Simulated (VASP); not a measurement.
Computed with SCAN meta-GGA, VASP's PBE PAW potentials (set 64) (plane waves; VASP).

A VASP calculation is set up with these files.

### INCAR
```
ISMEAR = 0
LORBIT = 10
LWAVE = .FALSE.
ISYM = 0
NELM = 200
LCHARG = .FALSE.
LMAXMIX = 4
SIGMA = 0.01
LMIXTAU = .TRUE.
EDIFF = 1E-6
ALGO = All   # all-band CG
LASPH = .TRUE.   # aspherical one-centre terms
SYSTEM = Mn atom
ISPIN = 2
ENCUT = 520   # plane-wave cut-off (eV)
LREAL = .FALSE.
NUPDOWN = 5
MAGMOM = 5
METAGGA = SCAN
PREC = Normal
```

File KPOINTS:
```
Automatic mesh
0
Gamma
1 1 1
0 0 0
```

**POSCAR**
```
Mn atom
1
   12.0000000000     0.0000000000     0.0000000000
    0.0000000000    12.5000000000     0.0000000000
    0.0000000000     0.0000000000    13.0000000000
Mn
1
Direct
  0.0000000000   0.0000000000   0.0000000000
```

POTCAR, in this order: Mn_pv (PBE.64 set). Program: vasp_gam. Read from the step before: WAVECAR.

Output

### OSZICAR
```
       N       E                     dE             d eps       ncg     rms           ort
SDA:   1    -0.151278193302E+02   -0.15128E+02    0.00000E+00    13   0.144E+00   0.000E+00
CGA:   2    -0.151658738615E+02   -0.38055E-01   -0.38181E-01    13   0.973E-01  -0.125E-02
CGA:   3    -0.151780567051E+02   -0.12183E-01   -0.11868E-01    13   0.286E-01  -0.277E-02
CGA:   4    -0.151815049298E+02   -0.34482E-02   -0.32426E-02    13   0.896E-02  -0.234E-02
SDA:   5    -0.151833295474E+02   -0.18246E-02   -0.19465E-02    13   0.109E-01  -0.241E-02
CGA:   6    -0.151844767877E+02   -0.11472E-02   -0.11762E-02    13   0.389E-02   0.365E-03
CGA:   7    -0.151854726829E+02   -0.99590E-03   -0.96331E-03    13   0.425E-02   0.904E-03
SDA:   8    -0.151868385729E+02   -0.13659E-02   -0.12837E-02    13   0.401E-02   0.208E-02
CGA:   9    -0.151875712475E+02   -0.73267E-03   -0.73469E-03    13   0.192E-02   0.309E-03
SDA:  10    -0.151878334734E+02   -0.26223E-03   -0.30926E-03    13   0.934E-03   0.983E-03
SDA:  11    -0.151878808548E+02   -0.47381E-04   -0.10240E-03    13   0.582E-03   0.658E-03
SDA:  12    -0.151879068216E+02   -0.25967E-04   -0.63356E-04    13   0.457E-03   0.494E-03
SDA:  13    -0.151879197218E+02   -0.12900E-04   -0.44989E-04    13   0.370E-03   0.398E-03
SDA:  14    -0.151879306327E+02   -0.10911E-04   -0.34684E-04    13   0.298E-03   0.323E-03
SDA:  15    -0.151879340016E+02   -0.33690E-05   -0.24691E-04    13   0.242E-03   0.262E-03
SDA:  16    -0.151879378904E+02   -0.38888E-05   -0.19206E-04    13   0.196E-03   0.213E-03
 trl  17    -0.151879368107E+02    0.10797E-05   -0.97893E-04    13   0.196E-03   0.175E-03
SDA:  18    -0.151879362342E+02    0.16562E-05   -0.97893E-04    13   0.148E-03   0.164E-03
 trl  19    -0.151879362188E+02    0.15455E-07   -0.68547E-04    13   0.148E-03   0.131E-03
SDA:  20    -0.151879362804E+02   -0.46151E-07   -0.68547E-04    13   0.108E-03   0.123E-03
 trl  21    -0.151879339689E+02    0.23115E-05   -0.46045E-04    13   0.108E-03   0.974E-04
SDA:  22    -0.151879333279E+02    0.29525E-05   -0.46045E-04    13   0.822E-04   0.920E-04
 trl  23    -0.151879319611E+02    0.13668E-05   -0.33763E-04    13   0.822E-04   0.736E-04
SDA:  24    -0.151879316989E+02    0.16290E-05   -0.33763E-04    13   0.613E-04   0.694E-04
 trl  25    -0.151879304562E+02    0.12427E-05   -0.24125E-04    13   0.613E-04   0.554E-04
SDA:  26    -0.151879298457E+02    0.18533E-05   -0.24125E-04    13   0.470E-04   0.525E-04
 trl  27    -0.151879293428E+02    0.50291E-06   -0.18653E-04    13   0.470E-04   0.426E-04
SDA:  28    -0.151879289740E+02    0.87167E-06   -0.18653E-04    13   0.361E-04   0.403E-04
 trl  29    -0.151879277082E+02    0.12658E-05   -0.12610E-04    13   0.361E-04   0.329E-04
SDA:  30    -0.151879274784E+02    0.14956E-05   -0.12610E-04    13   0.286E-04   0.314E-04
 trl  31    -0.151879268663E+02    0.61215E-06   -0.10064E-04    13   0.286E-04   0.259E-04
SDA:  32    -0.151879270580E+02    0.42043E-06   -0.10064E-04    13   0.223E-04   0.245E-04
   1 F= -.15187927E+02 E0= -.15187927E+02  d E =-.637493E-28  mag=     5.0000
```

**OUTCAR**
```
------------------------ aborting loop because EDIFF is reached ----------------------------------------
  FORCE on cell =-STRESS in cart. coord.  units (eV):
  Direction    XX          YY          ZZ          XY          YZ          ZX
  --------------------------------------------------------------------------------------
  Total       -0.0374184      0.0504930      0.0806280     -0.0000065     -0.0001582     -0.0001572
  in kB       -0.0307441      0.0414866      0.0662463     -0.0000054     -0.0001300     -0.0001291
  external PRESSURE =       0.0256629 kB  Pullay stress =       0.0000000 kB
  volume of cell :     1950.00
      direct lattice vectors                 reciprocal lattice vectors
    12.000000000  0.000000000  0.000000000     0.083333333  0.000000000  0.000000000
     0.000000000 12.500000000  0.000000000     0.000000000  0.080000000  0.000000000
     0.000000000  0.000000000 13.000000000     0.000000000  0.000000000  0.076923077
 POSITION                                       TOTAL-FORCE (eV/Angst)
 -----------------------------------------------------------------------------------
      0.00000      0.00000      0.00000         0.000010      0.000029      0.000021
 -----------------------------------------------------------------------------------
    total drift:                                0.000010      0.000029      0.000021
  FREE ENERGIE OF THE ION-ELECTRON SYSTEM (eV)
  ---------------------------------------------------
  free  energy   TOTEN  =       -15.1879270580 eV

  energy  without entropy=      -15.1879270580  energy(sigma->0) =      -15.18792706

 total charge

# of ion       s       p       d       tot
------------------------------------------
    1        0.591   5.969   4.648  11.208

 magnetization (x)

# of ion       s       p       d       tot
------------------------------------------
    1        0.073  -0.005   4.648   4.716
```
(Selected blocks of OUTCAR.)

The atom is in its high-spin 3d⁵4s² state, with all five d electrons in the majority spin.

The cell is a free atom in a box.
